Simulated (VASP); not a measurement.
Computed with PBE GGA, VASP's PBE PAW potentials (set 64) (plane waves; VASP 6.6.1).

Input for VASP

File POSCAR:
```
Sb
1
    4.0212792287    -2.1929255118    -0.0018902848
    4.0212792287     2.1929255118    -0.0018902848
    2.8271045841     0.0000000000     3.6037605974
Sb
2
Direct
  0.2329647319   0.2329647319   0.2329647319
  0.7670352681   0.7670352681   0.7670352681
```

### KPOINTS
```
k-points along high-symmetry lines
12
Line-mode
Reciprocal
  0.000000   0.000000   0.000000 ! GAMMA
 -0.500000  -0.500000  -0.500000 ! T

 -0.500000  -0.500000  -0.500000 ! T
 -0.239794  -0.760206  -0.500000 ! H_2

  0.239793  -0.500000  -0.239793 ! H_0
 -0.000000  -0.500000  -0.000000 ! L

 -0.000000  -0.500000  -0.000000 ! L
  0.000000   0.000000   0.000000 ! GAMMA

  0.000000   0.000000   0.000000 ! GAMMA
  0.369897  -0.369897   0.000000 ! S_0

 -0.000000  -0.630103  -0.369897 ! S_2
  0.000000  -0.500000  -0.500000 ! F

  0.000000  -0.500000  -0.500000 ! F
  0.000000   0.000000   0.000000 ! GAMMA
```

**INCAR**
```
SYSTEM = Sb
PREC = Accurate; ENCUT = 400; LREAL = .FALSE.
LASPH = .TRUE.; ICHARG = 11
EDIFF = 1E-7; NELM = 100; ALGO = Normal
LMAXMIX = 4
ISMEAR = 0; SIGMA = 0.05
GGA = PE
LWAVE = .FALSE.; LCHARG = .FALSE.; LORBIT = 11
```

POTCAR, in this order: Sb (PBE.64 set). Program: vasp_std. Read from the step before: CHGCAR.

Output

**OSZICAR**
```
       N       E                     dE             d eps       ncg     rms          rms(c)
DAV:   1     0.348998391591E+02    0.34900E+02   -0.31542E+03  1512   0.699E+02
DAV:   2    -0.500066922569E+01   -0.39901E+02   -0.38587E+02  2207   0.111E+02
DAV:   3    -0.636717154280E+01   -0.13665E+01   -0.13573E+01  1866   0.253E+01
DAV:   4    -0.637862283642E+01   -0.11451E-01   -0.11408E-01  1889   0.269E+00
DAV:   5    -0.637871567545E+01   -0.92839E-04   -0.92833E-04  1815   0.237E-01
DAV:   6    -0.637871723027E+01   -0.15548E-05   -0.15540E-05  1840   0.264E-02
DAV:   7    -0.637871726877E+01   -0.38492E-07   -0.39281E-07  1846   0.347E-03
   1 F= -.63787173E+01 E0= -.63781626E+01  d E =-.110938E-02
```

**OUTCAR**
```
 val. band max:        6.4273721103   @ k =   0.0000  -0.5000   0.0000

 cond. band min:       6.4988565535   @ k =  -0.4527  -0.5473  -0.5000



 k-point     1 :       0.0000    0.0000    0.0000
  band No.  band energies     occupation
      1      -5.6841      2.00000
      2       1.6087      2.00000
      3       4.7539      2.00000
      4       4.9322      2.00000
      5       4.9322      2.00000
      6       8.6470      0.00000
      7       9.2566      0.00000
      8       9.2566      0.00000
      9      11.7877      0.00000

 k-point     2 :      -0.0455   -0.0455   -0.0455
  band No.  band energies     occupation
      1      -5.6665      2.00000
      2       1.5077      2.00000
      3       4.8225      2.00000
      4       4.9363      2.00000
      5       4.9363      2.00000
      6       8.6322      0.00000
      7       9.1900      0.00000
      8       9.1900      0.00000
      9      11.8086      0.00000

 k-point     3 :      -0.0909   -0.0909   -0.0909
  band No.  band energies     occupation
      1      -5.6138      2.00000
      2       1.2349      2.00000
      3       4.9492      2.00000
      4       4.9492      2.00000
      5       4.9978      2.00000
      6       8.5888      0.00000
      7       9.0057      0.00000
      8       9.0057      0.00000
      9      11.7009      0.00000

 k-point     4 :      -0.1364   -0.1364   -0.1364
  band No.  band energies     occupation
      1      -5.5268      2.00000
      2       0.8501      2.00000
      3       4.9714      2.00000
      4       4.9714      2.00000
      5       5.2192      2.00000
      6       8.5188      0.00000
      7       8.7400      0.00000
      8       8.7400      0.00000
      9      11.5608      0.00000

 k-point     5 :      -0.1818   -0.1818   -0.1818
  band No.  band energies     occupation
      1      -5.4068      2.00000
      2       0.4051      2.00000
      3       5.0041      2.00000
      4       5.0041      2.00000
...
```

The density is held fixed in this step, so its total energy and stress have no physical meaning. Unless said otherwise, spin-orbit coupling is left out, though it shifts the bands of the heavy elements here.

Sb is a semimetal and has no gap in this run: the "val. band max" and "cond. band min" lines only part filled from empty states at the Fermi level, so their difference is not a band gap.

The compound is Sb in the a7 structure. It was relaxed first, which changed the volume by +5 %.
